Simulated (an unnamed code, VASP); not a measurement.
# TiTe2 in two plane-wave programs, part 2 of 3

Wanted: the spread between two codes on one cell, functional and k mesh. The cell is taken from a series of runs on this material, whose earlier steps may have relaxed, scaled, displaced or heated it; both programs get it as it stands.

VASP 6.6.1 and the unnamed code.

So far: Set-up; the unnamed code: zone-centre phonons, PBE, pair 1.

## (3) VASP: zone-centre phonons, PBE, pair 1

Level of this step: PBE, no spin polarisation; plane waves and PAW (Ti_sv, Te) (VASP).

The same cell, functional, mesh and smearing now go to VASP, with its own data sets.

Lines of VASP's logs that name or quote its potential files are left out.

File INCAR:

```
SYSTEM = TiTe2
PREC = Accurate
ENCUT = 500
EDIFF = 1E-08
NELM = 120
ISMEAR = 1
SIGMA = 0.2
LREAL = .FALSE.
ALGO = Normal
GGA = PE
NBANDS = 18
LASPH = .TRUE.
LORBIT = 11
LWAVE = .FALSE.
LCHARG = .FALSE.
ISIF = 2
IBRION = 8
GGA_COMPAT = .FALSE.
NELMDL = -8
KPAR = 2
```

File POSCAR:

```
TiTe2
1.0
    3.9041474204      0.0000000000      0.0000000000
   -1.9520737102      3.3810908462      0.0000000000
    0.0000000000      0.0000000000     30.4240000000
Ti Te
1 2
Direct
    0.0000000000      0.0000000000      0.3286878780
    0.3333333333      0.6666666667      0.3837331580
    0.6666666667      0.3333333333      0.2736425980
```

File KPOINTS:

```
Automatic mesh
0
Gamma
12 12 1
0 0 0
```

PAW data sets: Ti_sv and Te (PBE family, release 64).

Run with:

```
$ mpirun -np 2 vasp_std
```

Numbers of over 12 decimals in the logs are rounded to 6 here.

Output:

```text
[banner, memory and clock lines left out]
running    2 mpi-ranks, on    1 nodes
 distrk:  each k-point on    1 cores,    2 groups
 distr:  one band on    1 cores,    1 groups

 POSCAR found type information on POSCAR TiTe
 POSCAR found :  2 types and       3 ions
 LDA part: xc-table for (Slater+PW92), standard interpolation
 POSCAR, INCAR and KPOINTS ok, starting setup
 FFT: planning ... GRIDC
 FFT: planning ... GRID_SOFT
 FFT: planning ... GRID
 WAVECAR not read
 entering main loop
       N       E                     dE             d eps       ncg     rms          rms(c)
DAV:   1     0.144489463837E+03    0.14449E+03   -0.98883E+03   836   0.930E+02
DAV:   2     0.102748456907E+01   -0.14346E+03   -0.14124E+03   922   0.215E+02
DAV:   3    -0.177141271761E+02   -0.18742E+02   -0.18613E+02  1270   0.697E+01
DAV:   4    -0.187638905846E+02   -0.10498E+01   -0.10463E+01   964   0.164E+01
DAV:   5    -0.188690025526E+02   -0.10511E+00   -0.10505E+00  1080   0.402E+00
DAV:   6    -0.188699738936E+02   -0.97134E-03   -0.97113E-03  1000   0.494E-01
DAV:   7    -0.188700119533E+02   -0.38060E-04   -0.38054E-04  1062   0.815E-02
DAV:   8    -0.188700122283E+02   -0.27501E-06   -0.27484E-06  1000   0.828E-03    0.117E+01
DAV:   9    -0.190603011435E+02   -0.19029E+00   -0.45626E+01   790   0.410E+01    0.182E+01
DAV:  10    -0.167416981181E+02    0.23186E+01   -0.54516E+01   868   0.407E+01    0.699E+00
DAV:  11    -0.162883393610E+02    0.45336E+00   -0.14505E+00   766   0.794E+00    0.339E+00
DAV:  12    -0.161633251448E+02    0.12501E+00   -0.19717E+00   952   0.880E+00    0.216E+00
DAV:  13    -0.161567002317E+02    0.66249E-02   -0.92086E-01   852   0.668E+00    0.145E+00
DAV:  14    -0.161226817665E+02    0.34018E-01   -0.21087E-01   812   0.321E+00    0.306E-01
[...]
DAV:  26    -0.161227488338E+02   -0.24507E-05   -0.75196E-08   750   0.708E-04    0.707E-04
DAV:  27    -0.161227500690E+02   -0.12351E-05   -0.33172E-08   656   0.118E-03    0.423E-04
DAV:  28    -0.161227507717E+02   -0.70273E-06   -0.94206E-09   674   0.430E-04    0.447E-04
DAV:  29    -0.161227510986E+02   -0.32692E-06   -0.22035E-09   618   0.197E-04    0.340E-04
DAV:  30    -0.161227512714E+02   -0.17279E-06   -0.17200E-09   620   0.260E-04    0.120E-04
DAV:  31    -0.161227513167E+02   -0.45271E-07    0.18819E-11   542   0.157E-04    0.630E-05
DAV:  32    -0.161227513282E+02   -0.11503E-07    0.70553E-10   430   0.645E-05    0.539E-05
DAV:  33    -0.161227513313E+02   -0.31728E-08    0.77324E-10   430   0.523E-05
   1 F= -.16122751E+02 E0= -.16123862E+02  d E =0.333304E-02
 Linear response reoptimize wavefunctions to high precision
DAV:   1    -0.161227513321E+02   -0.79399E-09    0.81236E-10   442   0.328E-05
DAV:   2    -0.161227513321E+02    0.72760E-10    0.83115E-10   426   0.129E-05
 Linear response DOF=           4
 Linear response progress:
  Degree of freedom:   1/  4
       N       E                     dE             d eps       ncg     rms          rms(c)
RMM:   1    -0.741321304714E+00   -0.74132E+00    0.12754E+01  1571   0.136E+02
RMM:   2    -0.698488384307E+00    0.42833E-01   -0.44447E-01  2659   0.505E+00    0.214E-01
RMM:   3    -0.695244389134E+00    0.32440E-02   -0.23967E-02  3022   0.110E+00    0.111E-01
RMM:   4    -0.695536575579E+00   -0.29219E-03   -0.15327E-02  3540   0.480E-01    0.388E-02
RMM:   5    -0.696910378686E+00   -0.13738E-02   -0.88336E-04  3603   0.158E-01    0.146E-02
RMM:   6    -0.697346722318E+00   -0.43634E-03   -0.28566E-04  3725   0.701E-02    0.663E-03
RMM:   7    -0.697361007229E+00   -0.14285E-04   -0.57439E-05  3659   0.327E-02    0.319E-03
RMM:   8    -0.697383221505E+00   -0.22214E-04   -0.22585E-05  3872   0.165E-02    0.860E-04
RMM:   9    -0.697407760052E+00   -0.24539E-04   -0.15104E-05  4007   0.857E-03    0.301E-04
RMM:  10    -0.697402227998E+00    0.55321E-05   -0.10025E-05  3948   0.507E-03    0.176E-04
RMM:  11    -0.697406908880E+00   -0.46809E-05   -0.81051E-06  4020   0.345E-03    0.776E-05
RMM:  12    -0.697410138955E+00   -0.32301E-05   -0.62585E-06  4009   0.248E-03    0.428E-05
RMM:  13    -0.697409416817E+00    0.72214E-06   -0.53148E-06  4038   0.194E-03    0.497E-05
RMM:  14    -0.697411300241E+00   -0.18834E-05   -0.43650E-06  3739   0.160E-03    0.174E-05
RMM:  15    -0.697410937560E+00    0.36268E-06   -0.36514E-06  4005   0.136E-03    0.332E-05
RMM:  16    -0.697411098788E+00   -0.16123E-06   -0.31006E-06  4066   0.119E-03    0.531E-05
RMM:  17    -0.697411358913E+00   -0.26013E-06   -0.25599E-06  3571   0.107E-03    0.536E-05
RMM:  18    -0.697411501946E+00   -0.14303E-06   -0.22264E-06  3888   0.959E-04    0.622E-05
RMM:  19    -0.697411650133E+00   -0.14819E-06   -0.18573E-06  3591   0.872E-04    0.636E-05
 first order change of Fermi-energy   0.10619E-02
 force on displaced ion       1 direction 1 :  -2.702   0.000   0.000
 Linear response progress:
  Degree of freedom:   2/  4
       N       E                     dE             d eps       ncg     rms          rms(c)
RMM:   1    -0.779558959435E+00   -0.77956E+00    0.20578E+01   692   0.141E+02
RMM:   2    -0.740815760870E+00    0.38743E-01   -0.33379E-01  1124   0.422E+00    0.237E-01
RMM:   3    -0.738026209376E+00    0.27896E-02   -0.27458E-02  1296   0.102E+00    0.127E-01
RMM:   4    -0.738253944985E+00   -0.22774E-03   -0.17157E-02  1382   0.436E-01    0.527E-02
RMM:   5    -0.739180225360E+00   -0.92628E-03   -0.81183E-04  1593   0.147E-01    0.335E-02
RMM:   6    -0.740116663899E+00   -0.93644E-03   -0.32662E-04  1336   0.801E-02    0.452E-03
RMM:   7    -0.740122541785E+00   -0.58779E-05   -0.82621E-05  1551   0.333E-02    0.264E-03
RMM:   8    -0.740111545817E+00    0.10996E-04   -0.50753E-05  1547   0.200E-02    0.195E-03
RMM:   9    -0.740113707175E+00   -0.21614E-05   -0.33648E-05  1518   0.129E-02    0.726E-04
RMM:  10    -0.740135132983E+00   -0.21426E-04   -0.28474E-05  1627   0.952E-03    0.258E-04
RMM:  11    -0.740146139489E+00   -0.11007E-04   -0.22360E-05  1559   0.720E-03    0.228E-04
RMM:  12    -0.740142314244E+00    0.38252E-05   -0.20593E-05  1508   0.619E-03    0.956E-05
RMM:  13    -0.740138115678E+00    0.41986E-05   -0.18177E-05  1491   0.548E-03    0.137E-04
RMM:  14    -0.740140842944E+00   -0.27273E-05   -0.15606E-05  1586   0.482E-03    0.827E-05
RMM:  15    -0.740142006320E+00   -0.11634E-05   -0.13273E-05  1580   0.431E-03    0.916E-05
RMM:  16    -0.740142031033E+00   -0.24713E-07   -0.10846E-05  1714   0.386E-03    0.185E-04
RMM:  17    -0.740143762908E+00   -0.17319E-05   -0.95537E-06  1456   0.355E-03    0.232E-04
RMM:  18    -0.740143725151E+00    0.37757E-07   -0.83971E-06  1510   0.316E-03    0.301E-04
RMM:  19    -0.740143618923E+00    0.10623E-06   -0.70677E-06  1513   0.289E-03    0.343E-04
RMM:  20    -0.740143580843E+00    0.38080E-07   -0.65437E-06  1512   0.266E-03    0.364E-04
RMM:  21    -0.740143354528E+00    0.22631E-06   -0.58479E-06  1832   0.261E-03    0.277E-04
RMM:  22    -0.740143066794E+00    0.28773E-06   -0.50330E-06  1595   0.232E-03    0.282E-04
RMM:  23    -0.740143003784E+00    0.63010E-07   -0.47298E-06  1528   0.213E-03    0.327E-04
 first order change of Fermi-energy   0.71231E-03
 force on displaced ion       1 direction 3 :  -0.000   0.000  -8.099
 Linear response progress:
  Degree of freedom:   3/  4
       N       E                     dE             d eps       ncg     rms          rms(c)
RMM:   1    -0.438847834147E-01   -0.43885E-01    0.18834E-02  6415   0.106E+00
RMM:   2    -0.426112721437E-01    0.12735E-02   -0.42770E-03  5447   0.337E-01    0.709E-02
RMM:   3    -0.428003986488E-01   -0.18913E-03   -0.70934E-04  6115   0.123E-01    0.408E-02
RMM:   4    -0.428788571488E-01   -0.78459E-04   -0.14394E-04  6688   0.505E-02    0.328E-02
RMM:   5    -0.430251307076E-01   -0.14627E-03   -0.42183E-05  5895   0.349E-02    0.641E-03
RMM:   6    -0.430204703766E-01    0.46603E-05   -0.12178E-05  6365   0.147E-02    0.446E-03
RMM:   7    -0.430187879654E-01    0.16824E-05   -0.31447E-06  6350   0.788E-03    0.265E-03
RMM:   8    -0.430163780498E-01    0.24099E-05   -0.49647E-07  6250   0.438E-03    0.658E-04
RMM:   9    -0.430172670494E-01   -0.88900E-06   -0.21970E-06  7058   0.213E-03    0.327E-04
RMM:  10    -0.430174133105E-01   -0.14626E-06    0.10804E-06  7164   0.979E-04    0.120E-04
RMM:  11    -0.430174813110E-01   -0.68000E-07   -0.45026E-07  6954   0.529E-04    0.538E-05
RMM:  12    -0.430173455933E-01    0.13572E-06    0.48072E-07  7155   0.300E-04    0.277E-05
RMM:  13    -0.430173789993E-01   -0.33406E-07   -0.18634E-07  7098   0.169E-04    0.221E-05
RMM:  14    -0.430173957647E-01   -0.16765E-07    0.20998E-07  7124   0.978E-05    0.297E-06
RMM:  15    -0.430173968183E-01   -0.10536E-08    0.23567E-08  7152   0.585E-05    0.298E-06
 first order change of Fermi-energy   0.37163E-03
 force on displaced ion       2 direction 1 :  -2.672  -0.000   0.001
 Linear response progress:
  Degree of freedom:   4/  4
       N       E                     dE             d eps       ncg     rms          rms(c)
RMM:   1    -0.789628335990E-01   -0.78963E-01    0.33572E-02  1617   0.114E+00
RMM:   2    -0.773970550205E-01    0.15658E-02   -0.46482E-03  1467   0.343E-01    0.107E-01
RMM:   3    -0.775986446575E-01   -0.20159E-03   -0.83328E-04  1323   0.203E-01    0.114E-01
RMM:   4    -0.774829807899E-01    0.11566E-03   -0.36469E-04  1313   0.153E-01    0.448E-02
RMM:   5    -0.775032897967E-01   -0.20309E-04   -0.10769E-04  1488   0.596E-02    0.318E-02
RMM:   6    -0.775443325848E-01   -0.41043E-04   -0.33527E-05  1472   0.383E-02    0.893E-03
RMM:   7    -0.775435925709E-01    0.74001E-06   -0.12652E-05  1651   0.188E-02    0.561E-03
RMM:   8    -0.775419776426E-01    0.16149E-05   -0.37999E-06  1697   0.906E-03    0.278E-03
RMM:   9    -0.775412850324E-01    0.69261E-06   -0.29975E-06  1589   0.455E-03    0.977E-04
RMM:  10    -0.775421051911E-01   -0.82016E-06   -0.10477E-06  1696   0.216E-03    0.569E-04
RMM:  11    -0.775423148781E-01   -0.20969E-06    0.11248E-06  1680   0.115E-03    0.264E-04
RMM:  12    -0.775424360391E-01   -0.12116E-06   -0.84749E-07  1563   0.691E-04    0.137E-04
RMM:  13    -0.775424941414E-01   -0.58102E-07   -0.31699E-07  1715   0.359E-04    0.574E-05
RMM:  14    -0.775427256071E-01   -0.23147E-06   -0.53441E-07  1540   0.281E-04    0.766E-05
RMM:  15    -0.775428534585E-01   -0.12785E-06   -0.19511E-07  1600   0.146E-04    0.408E-05
RMM:  16    -0.775429341172E-01   -0.80659E-07   -0.21959E-07  1662   0.941E-05    0.295E-05
RMM:  17    -0.775429904738E-01   -0.56357E-07    0.13460E-07  1571   0.840E-05    0.120E-05
RMM:  18    -0.775429884941E-01    0.19797E-08   -0.31506E-08  1688   0.492E-05    0.766E-06
 first order change of Fermi-energy   0.72664E-01
 force on displaced ion       2 direction 3 :   0.000  -0.000  -5.851
 Linear response finished
```

Hardware: 2 MPI ranks of Intel Xeon 6975P-C (Granite Rapids), shared host.

OUTCAR, selected parts (step 3):

```text
ion  position               nearest neighbor table
   1  0.000  0.000  0.329-   3 2.81   2 2.81   3 2.81   2 2.81   3 2.81   2 2.81
   2  0.333  0.667  0.384-   1 2.81   1 2.81   1 2.81
   3  0.667  0.333  0.274-   1 2.81   1 2.81   1 2.81

  LATTYP: Found a hexagonal cell.
 ALAT       =     3.9041474204
 C/A-ratio  =     7.7927385224

 Subroutine GETGRP returns: Found 12 space group operations
 (whereof  6 operations were pure point group operations)

The static configuration has the point symmetry C_3v.
 The point group associated with its full space group is D_3d.

 Found     19 irreducible k-points:

   k-points           NKPTS =     19   k-points in BZ     NKDIM =     19   number of bands    NBANDS=     18

   dimension x,y,z NGX =    28 NGY =   28 NGZ =  224
   dimension x,y,z NGXF=    56 NGYF=   56 NGZF=  448

   ENCUT  =  500.0 eV  36.75 Ry    6.06 a.u.   7.12  7.12 55.47*2*pi/ulx,y,z

   NELECT =      24.0000    total number of electrons

 k-points in reciprocal lattice and weights: Automatic mesh
   0.00000000  0.00000000  0.00000000       0.007
   0.08333333 -0.00000000  0.00000000       0.042
   0.16666667 -0.00000000  0.00000000       0.042
   0.25000000 -0.00000000  0.00000000       0.042
   0.33333333 -0.00000000  0.00000000       0.042
   0.41666667 -0.00000000  0.00000000       0.042
   0.50000000 -0.00000000  0.00000000       0.021
   0.08333333  0.08333333  0.00000000       0.042
   0.16666667  0.08333333  0.00000000       0.083
[...]
0.33333333  0.25000000  0.00000000       0.083
   0.33333333  0.33333333  0.00000000       0.014

 average (electrostatic) potential at core
       1 -84.4643       2 -96.5989       3 -96.5989

  Total       -1.5897084     -1.5897084      0.0156524      0.0000000      0.0000000      0.0000000
  in kB       -6.3420359     -6.3420359      0.0624441      0.0000000      0.0000000      0.0000000
  external PRESSURE =      -4.2072092 kB  Pullay stress =       0.0000000 kB

  energy-cutoff  :      500.00
  volume of cell :      401.61
      direct lattice vectors                 reciprocal lattice vectors
     3.904147420  0.000000000  0.000000000     0.256137869  0.147881268  0.000000000
    -1.952073710  3.381090846  0.000000000     0.000000000  0.295762535  0.000000000
     0.000000000  0.000000000 30.424000000     0.000000000  0.000000000  0.032868788

 POSITION                                       TOTAL-FORCE (eV/Angst)
 -----------------------------------------------------------------------------------
      0.00000      0.00000     10.00000         0.000000      0.000000      0.000000
     -0.00000      2.25406     11.67470         0.000000     -0.000000      0.008302
      1.95207      1.12703      8.32530        -0.000000      0.000000     -0.008302
 -----------------------------------------------------------------------------------
    total drift:                               -0.000000     -0.000000      0.000029

 Eigenvectors and eigenvalues of the dynamical matrix
 ----------------------------------------------------

   1 f  =    7.008435 THz    44.035295 2PiTHz  233.776225 cm-1    28.984545 meV
             X         Y         Z           dx          dy          dz
      0.000000  0.000000 10.000000    -0.000000   -0.000000    0.917403
     -0.000000  2.254061 11.674698    -0.000000   -0.000000   -0.281400
      1.952074  1.127030  8.325302     0.000000    0.000000   -0.281400

   2 f  =    4.040262 THz    25.385714 2PiTHz  134.768632 cm-1    16.709173 meV
             X         Y         Z           dx          dy          dz
      0.000000  0.000000 10.000000     0.000017    0.919184   -0.000000
     -0.000000  2.254061 11.674698    -0.000005   -0.278479    0.000000
      1.952074  1.127030  8.325302    -0.000005   -0.278479   -0.000000

   3 f  =    4.040262 THz    25.385714 2PiTHz  134.768632 cm-1    16.709173 meV
             X         Y         Z           dx          dy          dz
      0.000000  0.000000 10.000000    -0.919184    0.000017   -0.000000
     -0.000000  2.254061 11.674698     0.278479   -0.000005   -0.000000
      1.952074  1.127030  8.325302     0.278479   -0.000005    0.000000

   4 f  =    3.825562 THz    24.036713 2PiTHz  127.607005 cm-1    15.821245 meV
             X         Y         Z           dx          dy          dz
      0.000000  0.000000 10.000000     0.000000    0.000000   -0.000000
     -0.000000  2.254061 11.674698    -0.000000   -0.000000   -0.707107
      1.952074  1.127030  8.325302     0.000000    0.000000    0.707107

   5 f  =    2.775932 THz    17.441693 2PiTHz   92.595113 cm-1    11.480326 meV
             X         Y         Z           dx          dy          dz
      0.000000  0.000000 10.000000    -0.000000   -0.000000   -0.000000
     -0.000000  2.254061 11.674698     0.000011    0.707107   -0.000000
      1.952074  1.127030  8.325302    -0.000011   -0.707107    0.000000

   6 f  =    2.775932 THz    17.441693 2PiTHz   92.595113 cm-1    11.480326 meV
             X         Y         Z           dx          dy          dz
      0.000000  0.000000 10.000000    -0.000000    0.000000   -0.000000
     -0.000000  2.254061 11.674698    -0.707107    0.000011   -0.000000
      1.952074  1.127030  8.325302     0.707107   -0.000011   -0.000000

   7 f/i=    0.003782 THz     0.023763 2PiTHz    0.126154 cm-1     0.015641 meV
             X         Y         Z           dx          dy          dz
      0.000000  0.000000 10.000000     0.000000   -0.000000   -0.397960
     -0.000000  2.254061 11.674698     0.000000   -0.000000   -0.648702
      1.952074  1.127030  8.325302     0.000000   -0.000000   -0.648702

   8 f/i=    0.015995 THz     0.100501 2PiTHz    0.533542 cm-1     0.066151 meV
             X         Y         Z           dx          dy          dz
      0.000000  0.000000 10.000000     0.041437   -0.391643    0.000000
     -0.000000  2.254061 11.674698     0.068386   -0.646353    0.000000
      1.952074  1.127030  8.325302     0.068386   -0.646353    0.000000

   9 f/i=    0.015995 THz     0.100501 2PiTHz    0.533542 cm-1     0.066151 meV
             X         Y         Z           dx          dy          dz
      0.000000  0.000000 10.000000     0.391643    0.041437    0.000000
     -0.000000  2.254061 11.674698     0.646353    0.068386    0.000000
      1.952074  1.127030  8.325302     0.646353    0.068386    0.000000

 ELASTIC MODULI CONTR FROM IONIC RELAXATION (kBar)
 Direction    XX          YY          ZZ          XY          YZ          ZX
 --------------------------------------------------------------------------------
 XX         -56.0688    -40.9402    -90.9462      0.0000     27.3984     -0.0000
 YY         -40.9402    -56.0688    -90.9462      0.0000    -27.3984     -0.0000
 ZZ         -90.9462    -90.9462   -170.5247      0.0000     -0.0000     -0.0000
 XY           0.0000      0.0000      0.0000     -7.5643      0.0000     22.6093
 YZ          27.3984    -27.3984     -0.0000      0.0000    -99.2385     -0.0000
 ZX          -0.0000     -0.0000     -0.0000     22.6093     -0.0000    -67.5778
 --------------------------------------------------------------------------------
```

This run has no spin polarisation, so a moment on Ti, if there is one, isn't seen.

## (4) Side by side

Known differences besides the potentials themselves: the unnamed code cuts the interaction across the vacuum, VASP repeats the sheet without a dipole correction; the data sets hold 44 valence electrons in the unnamed code (on its PAW soft_1 files) and 24 in VASP; the cutoff is 420 eV in the unnamed code and 500 eV in VASP. Total energies have different zeros and are not compared.

Both answers:

| quantity | unnamed code | VASP | difference |
| --- | --- | --- | --- |
| optical mode 1 to 2 (cm⁻¹) | 92.5 | 92.6 | -0.15 % |
| optical mode 3 (cm⁻¹) | 127.8 | 127.6 | +0.13 % |
| optical mode 4 to 5 (cm⁻¹) | 133.3 | 134.8 | -1.10 % |
| optical mode 6 (cm⁻¹) | 234.0 | 233.8 | +0.10 % |

Modes are paired by rising frequency, not by their patterns, so a pair may set unlike modes beside each other; they are those without the splitting of longitudinal modes. Where the cell holds vacuum, a pressure given here is an average over it and none of the material.

(Continued in part 3 of 3.)

[Lines on the potential files, build, host, timing and source positions are cut from VASP's logs without a mark.]

[Logs are printed without paths, hosts, clocks, repeated set-up lines and the standing remarks that a program may print on its own settings, such as how far it seeks lower states.]

[Hosts, paths, dates, database ids (printed as entryN), source tags and the programs' standing remarks are cut or masked in the printed files.]

[VASP runs that did not converge can be left out without a line of their own.]
